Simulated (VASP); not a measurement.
Method: PBEsol GGA, VASP's PBE PAW potentials (set 64) (plane waves; VASP).

The input files of a VASP run:

### INCAR
```
# general
SYSTEM   =  TaSe
PREC     =  Accurate
ENCUT    =  400
LREAL    =  .FALSE.
LASPH    =  .TRUE.
ICHARG   =  11

# electronic loop
EDIFF    =  1E-7
NELM     =  100
ALGO     =  Normal
LMAXMIX  =  6

# smearing
ISMEAR   =  0
SIGMA    =  0.05

# functional
GGA      =  PS

# output
LWAVE    =  .FALSE.
LCHARG   =  .FALSE.
LORBIT   =  11
```

**POSCAR**
```
TaSe
1
    3.1996776878     0.0000000000     0.0000000000
   -1.5998388439     2.7710022555    -0.0000000000
   -0.0000000000    -0.0000000000     8.6606830030
Ta Se
2 2
Direct
  0.3333330000   0.6666670000   0.0385147099
  0.6666670000   0.3333330000   0.5385147099
  0.3333330000   0.6666670000   0.3364852901
  0.6666670000   0.3333330000   0.8364852901
```

KPOINTS:
```
k-points along high-symmetry lines
10
Line-mode
Reciprocal
  0.000000   0.000000   0.000000 ! GAMMA
  0.500000   0.000000   0.000000 ! M

  0.500000   0.000000   0.000000 ! M
  0.333333   0.333333   0.000000 ! K

  0.333333   0.333333   0.000000 ! K
  0.000000   0.000000   0.000000 ! GAMMA

  0.000000   0.000000   0.000000 ! GAMMA
  0.000000   0.000000   0.500000 ! A

  0.000000   0.000000   0.500000 ! A
  0.500000   0.000000   0.500000 ! L

  0.500000   0.000000   0.500000 ! L
  0.333333   0.333333   0.500000 ! H

  0.333333   0.333333   0.500000 ! H
  0.000000   0.000000   0.500000 ! A

  0.500000   0.000000   0.500000 ! L
  0.500000   0.000000   0.000000 ! M

  0.333333   0.333333   0.500000 ! H
  0.333333   0.333333   0.000000 ! K
```

POTCAR, in this order: Ta_pv Se (PBE.64 set). Program: vasp_std. Read from the step before: CHGCAR.

The resulting files:

File OUTCAR:
```
 ion  position               nearest neighbor table
   1  0.333  0.667  0.039-   4 2.54   4 2.54   4 2.54   3 2.58
   2  0.667  0.333  0.539-   3 2.54   3 2.54   3 2.54   4 2.58
   3  0.333  0.667  0.336-   2 2.54   2 2.54   2 2.54   1 2.58
   4  0.667  0.333  0.836-   1 2.54   1 2.54   1 2.54   2 2.58
  LATTYP: Found a hexagonal cell.
 ALAT       =     3.1996776878
 C/A-ratio  =     2.7067360678
 Subroutine PRICEL returns:
 Original cell was already a primitive cell.
 Subroutine GETGRP returns: Found 12 space group operations
The static configuration has the point symmetry C_3v.
 The point group associated with its full space group is C_6v.
The dynamic configuration has the point symmetry C_3v.
 Subroutine INISYM returns: Found 12 space group operations
   k-points           NKPTS =     90   k-points in BZ     NKDIM =     90   number of bands    NBANDS=     21
   number of dos      NEDOS =    301   number of ions     NIONS =      4
   total plane-waves  NPLWV =  32256
   dimension x,y,z NGX =    24 NGY =   24 NGZ =   56
   dimension x,y,z NGXF=    48 NGYF=   48 NGZF=  112
   ions per type =               2   2
   PREC   = accura    normal or accurate (medium, high low for compatibility)
   ISTART =      0    job   : 0-new  1-cont  2-samecut
   ICHARG =     11    charge: 1-file 2-atom 10-const
   ISPIN  =      1    spin polarized calculation?
   LNONCOLLINEAR =      F non collinear calculations
   LSORBIT =      F    spin-orbit coupling
   INIWAV =      1    electr: 0-lowe 1-rand  2-diag
   ENCUT  =  400.0 eV  29.40 Ry    5.42 a.u.   5.22  5.22 14.12*2*pi/ulx,y,z
   NELM   =    100;   NELMIN=  2; NELMDL= -5     # of ELM steps
   EDIFF  = 0.1E-06   stopping-criterion for ELM
   LREAL  =      F    real-space projection
   NLSPLINE    = F    spline interpolate recip. space projectors
   LMAXMIX     =    6 max onsite mixed and CHGCAR
   VOSKOWN=      0    Vosko Wilk Nusair interpolation
   EDIFFG = 0.1E-05   stopping-criterion for IOM
   NSW    =      0    number of steps for IOM
   NBLOCK =      1;   KBLOCK =      1    inner block; outer block
   IBRION =     -1    ionic relax: 0-MD 1-quasi-New 2-CG
   NFREE  =      0    steps in history (QN), initial steepest desc. (CG)
   ISIF   =      2    stress and relaxation
   ISYM   =      2    0-nonsym 1-usesym 2-fastsym
   TEIN   =    0.0    initial temperature
   TEBEG  =    0.0;   TEEND  =   0.0 temperature during run
   SMASS  =  -3.00    Nose mass-parameter (am)
   PSTRESS=    0.0 pullay stress
   NELECT =      34.0000    total number of electrons
   EFERMI =   0.00;   METHOD = LEGACY
   ISMEAR =     0;   SIGMA  =   0.05  broadening in eV -4-tet -1-fermi 0-gaus
   IALGO  =     38    algorithm
   LDIAG  =      T    sub-space diagonalisation (order eigenvalues)
   IMIX   =      4    mixing-type and parameters
     AMIX     =   0.40;   BMIX     =  1.00
     AMIX_MAG =   1.60;   BMIX_MAG =  1.00
     AMIN     =   0.10
   GGA     = PS    functional components
   VOSKOWN =     0    Vosko Wilk Nusair interpolation
   LHFCALC =     F    Hartree Fock is set to
   LHFONE  =     F    Hartree Fock one center treatment
   AEXX    =    0.0000 exact exchange contribution
   IVDW    =     0    specifies the selected vdW correction
   LEPSILON=     F    determine dielectric tensor
   LRPA    =     F    only Hartree local field effects (RPA)
  energy-cutoff  :      400.00
  volume of cell :       76.79
      direct lattice vectors                 reciprocal lattice vectors
     3.199677688  0.000000000  0.000000000     0.312531479  0.180440127  0.000000000
    -1.599838844  2.771002256  0.000000000     0.000000000  0.360880255  0.000000000
     0.000000000  0.000000000  8.660683003     0.000000000  0.000000000  0.115464335
 k-point     1 :   0.0000 0.0000 0.0000  plane waves:    1385
 k-point     2 :   0.0556 0.0000 0.0000  plane waves:    1385
 k-point     3 :   0.1111 0.0000 0.0000  plane waves:    1385
 k-point     4 :   0.1667 0.0000 0.0000  plane waves:    1391
 k-point     5 :   0.2222 0.0000 0.0000  plane waves:    1387
 k-point     6 :   0.2778 0.0000 0.0000  plane waves:    1397
...
```

OSZICAR:
```
       N       E                     dE             d eps       ncg     rms          rms(c)
DAV:   1     0.232395889487E+03    0.23240E+03   -0.16075E+04  3916   0.128E+03
DAV:   2    -0.209217251573E+02   -0.25332E+03   -0.24705E+03  4433   0.351E+02
DAV:   3    -0.329875912961E+02   -0.12066E+02   -0.11672E+02  5034   0.663E+01
DAV:   4    -0.332389372011E+02   -0.25135E+00   -0.25005E+00  4755   0.902E+00
DAV:   5    -0.332451887863E+02   -0.62516E-02   -0.62480E-02  4976   0.113E+00
DAV:   6    -0.332453256081E+02   -0.13682E-03   -0.13680E-03  4876   0.154E-01
DAV:   7    -0.332453281884E+02   -0.25803E-05   -0.25802E-05  4990   0.191E-02
DAV:   8    -0.332453282316E+02   -0.43236E-07   -0.43074E-07  4125   0.245E-03
   1 F= -.33245328E+02 E0= -.33244008E+02  d E =-.263970E-02
```

**OUTCAR**
```
 val. band max:        5.8186089509   @ k =   0.3333   0.0000   0.0000

 cond. band min:       5.8365319558   @ k =   0.4259   0.1481   0.5000



 k-point     1 :       0.0000    0.0000    0.0000
  band No.  band energies     occupation
      1     -28.9310      2.00000
      2     -28.9076      2.00000
      3     -28.5378      2.00000
      4     -28.5378      2.00000
      5     -28.5369      2.00000
      6     -28.5369      2.00000
      7      -9.7263      2.00000
      8      -9.0302      2.00000
      9      -1.9930      2.00000
     10       0.0172      2.00000
     11       3.3200      2.00000
     12       3.8725      2.00000
     13       4.2384      2.00000
     14       4.2384      2.00000
     15       4.6138      2.00000
     16       4.6138      2.00000
     17       6.6664      0.00000
     18       6.6664      0.00000
     19       7.4735      0.00000
     20       7.4736      0.00000
     21       8.4070      0.00000

 k-point     2 :       0.0556    0.0000    0.0000
  band No.  band energies     occupation
      1     -28.9286      2.00000
      2     -28.9056      2.00000
      3     -28.5505      2.00000
      4     -28.5496      2.00000
      5     -28.5407      2.00000
      6     -28.5398      2.00000
      7      -9.6810      2.00000
      8      -8.9939      2.00000
      9      -1.9220      2.00000
     10       0.0669      2.00000
     11       3.1902      2.00000
     12       3.8637      2.00000
     13       4.2235      2.00000
     14       4.2402      2.00000
     15       4.4381      2.00000
     16       4.6209      2.00000
     17       6.5355      0.00000
     18       6.6649      0.00000
     19       7.3368      0.00000
     20       7.4477      0.00000
     21       8.2408      0.00000

 k-point     3 :       0.1111    0.0000    0.0000
  band No.  band energies     occupation
      1     -28.9220      2.00000
      2     -28.9000      2.00000
      3     -28.5870      2.00000
      4     -28.5862      2.00000
...
```

This is a metal: band 17 is filled at M and empty at Γ. The "val. band max" and "cond. band min" above are only the highest filled and lowest empty levels among the k-points sampled, so the small difference between them is no band gap.

The density is held fixed in this step, so its total energy and stress have no physical meaning. Unless said otherwise, spin-orbit coupling is left out, though it shifts the bands of the heavy elements here.

The structure was generated: TaSe was put into the wurtzite type (P6_3mc), which need not be its known phase. It was relaxed first, which changed the volume by -49 %.
